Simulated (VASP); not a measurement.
VASP input:

KPOINTS:
```
Automatic mesh
0
Gamma
11 11 11
0 0 0
```

**INCAR**
```
SYSTEM = NbN
PREC = Accurate
ENCUT = 520
EDIFF = 1E-6
NELM = 100
ALGO = Normal
LREAL = .FALSE.
LASPH = .TRUE.
ISMEAR = 1
SIGMA = 0.1
GGA = PE
LMAXMIX = 4
LWAVE = .FALSE.
LCHARG = .FALSE.
ISIF = 2
IBRION = 2
NSW = 2
EDIFFG = -0.01
```

### POSCAR
```
NbN
1
    0.0000000000     2.1950000000     2.1950000000
    2.1950000000     0.0000000000     2.1950000000
    2.1950000000     2.1950000000     0.0000000000
Nb N
1 1
Direct
 -0.0159453303   0.0159453303   0.0387243736
  0.5000000000   0.5000000000   0.5000000000
```

POTCAR, in this order: Nb_sv N (PBE.64 set). Program: vasp_std.

Output of the run:

File standard output:
```
 POSCAR found type information on POSCAR NbN
 POSCAR found :  2 types and       2 ions
 Reading from existing POTCAR
 Reading from existing POTCAR
 LDA part: xc-table for (Slater+PW92), standard interpolation
 POSCAR, INCAR and KPOINTS ok, starting setup
 WAVECAR not read
 entering main loop
       N       E                     dE             d eps       ncg     rms          rms(c)
DAV:   1     0.166572047896E+03    0.16657E+03   -0.10287E+04  9524   0.146E+03
DAV:   2    -0.133726966124E+02   -0.17994E+03   -0.17404E+03 11030   0.508E+02
DAV:   3    -0.232729211333E+02   -0.99002E+01   -0.95520E+01 13758   0.989E+01
DAV:   4    -0.238897897013E+02   -0.61687E+00   -0.61386E+00 14433   0.241E+01
DAV:   5    -0.239069637159E+02   -0.17174E-01   -0.17167E-01 14261   0.330E+00    0.130E+01
DAV:   6    -0.206010956960E+02    0.33059E+01   -0.15559E+01 15511   0.386E+01    0.461E+00
DAV:   7    -0.204697775777E+02    0.13132E+00   -0.82089E-01 13741   0.102E+01    0.281E+00
DAV:   8    -0.204591571089E+02    0.10620E-01   -0.17244E-01 13124   0.449E+00    0.823E-01
DAV:   9    -0.204556334935E+02    0.35236E-02   -0.33983E-02 13614   0.183E+00    0.434E-01
DAV:  10    -0.204558556393E+02   -0.22215E-03   -0.22621E-03 13095   0.623E-01    0.157E-01
DAV:  11    -0.204557603891E+02    0.95250E-04   -0.57928E-04 12596   0.251E-01    0.324E-02
DAV:  12    -0.204557614503E+02   -0.10612E-05   -0.26580E-05 13333   0.677E-02    0.908E-03
DAV:  13    -0.204557616000E+02   -0.14969E-06   -0.97829E-07  8490   0.144E-02
   1 F= -.20455762E+02 E0= -.20455791E+02  d E =-.204558E+02
 bond charge predicted
       N       E                     dE             d eps       ncg     rms          rms(c)
DAV:   1    -0.204417115141E+02    0.14050E-01   -0.19190E+01  9516   0.536E+01    0.755E-01
DAV:   2    -0.205184990110E+02   -0.76787E-01   -0.84693E-01 12456   0.113E+01    0.378E-01
DAV:   3    -0.205179520598E+02    0.54695E-03   -0.14118E-02 14868   0.143E+00    0.229E-01
DAV:   4    -0.205176667332E+02    0.28533E-03   -0.15231E-03 12330   0.498E-01    0.655E-02
DAV:   5    -0.205176980277E+02   -0.31294E-04   -0.20837E-04 11399   0.163E-01    0.336E-02
DAV:   6    -0.205177010436E+02   -0.30159E-05   -0.17903E-05 15089   0.663E-02    0.884E-03
DAV:   7    -0.205177013943E+02   -0.35068E-06   -0.10289E-06  7913   0.127E-02

 -----------------------------------------------------------------------------
|                                                                             |
|           W    W    AA    RRRRR   N    N  II  N    N   GGGG   !!!           |
|           W    W   A  A   R    R  NN   N  II  NN   N  G    G  !!!           |
|           W    W  A    A  R    R  N N  N  II  N N  N  G       !!!           |
|           W WW W  AAAAAA  RRRRR   N  N N  II  N  N N  G  GGG   !            |
|           WW  WW  A    A  R   R   N   NN  II  N   NN  G    G                |
|           W    W  A    A  R    R  N    N  II  N    N   GGGG   !!!           |
|                                                                             |
|     Your highest band is occupied at some k-points! Unless you are          |
|     performing a calculation for an insulator or semiconductor, without     |
|     unoccupied bands, you have included TOO FEW BANDS!! Please increase     |
|     the parameter NBANDS in file INCAR to ensure that the highest band      |
|     is unoccupied at all k-points. It is always recommended to include      |
|     a few unoccupied bands to accelerate the convergence of                 |
|     molecular-dynamics runs (even for insulators or semiconductors),        |
|     since the presence of unoccupied bands improves wavefunction            |
|     prediction and helps to suppress 'band-crossings'.                      |
|                                                                             |
 -----------------------------------------------------------------------------

   2 F= -.20517701E+02 E0= -.20517557E+02  d E =-.619398E-01
 trial-energy change:   -0.061940  1 .order   -0.065060   -0.107762   -0.022357
```

### OUTCAR
```
------------------------ aborting loop because EDIFF is reached ----------------------------------------
  FORCE on cell =-STRESS in cart. coord.  units (eV):
  Direction    XX          YY          ZZ          XY          YZ          ZX
  --------------------------------------------------------------------------------------
  Total        0.8690260      0.8476278      0.8374279     -0.0070998      0.0000000      0.0000000
  in kB       65.8278687     64.2069756     63.4343384     -0.5378039      0.0000000      0.0000000
  external PRESSURE =      64.4897275 kB  Pullay stress =       0.0000000 kB
  volume of cell :       21.15
      direct lattice vectors                 reciprocal lattice vectors
     0.000000000  2.195000000  2.195000000    -0.227790433  0.227790433  0.227790433
     2.195000000  0.000000000  2.195000000     0.227790433 -0.227790433  0.227790433
     2.195000000  2.195000000  0.000000000     0.227790433  0.227790433 -0.227790433
  FREE ENERGIE OF THE ION-ELECTRON SYSTEM (eV)
  ---------------------------------------------------
  free  energy   TOTEN  =       -20.5177013943 eV

  energy  without entropy=      -20.5172692676  energy(sigma->0) =      -20.51755735
```
(Selected blocks of OUTCAR.)

Read the log: what went wrong, and how is it fixed?

The cause: NSW is too small for the relaxation to finish. The run did not converge; its last values are not results. Against the sound run, the energy per atom (σ→0) increases by 0.002 eV/atom; the pressure rises by 0.12 GPa. To mend it, set NSW = 40.

The mended run (PBE GGA, plane waves, VASP's PBE PAW potentials (set 64)) converges, and its OSZICAR ends with
```
   6 F= -.20520848E+02 E0= -.20520702E+02  d E =-.904014E-04
```

The compound is NbN in the rock salt structure, the cubic δ form, which competes with hexagonal ones. In the starting cell atoms are displaced from their ideal sites. VASP warned that the highest band is occupied, so more bands are needed.
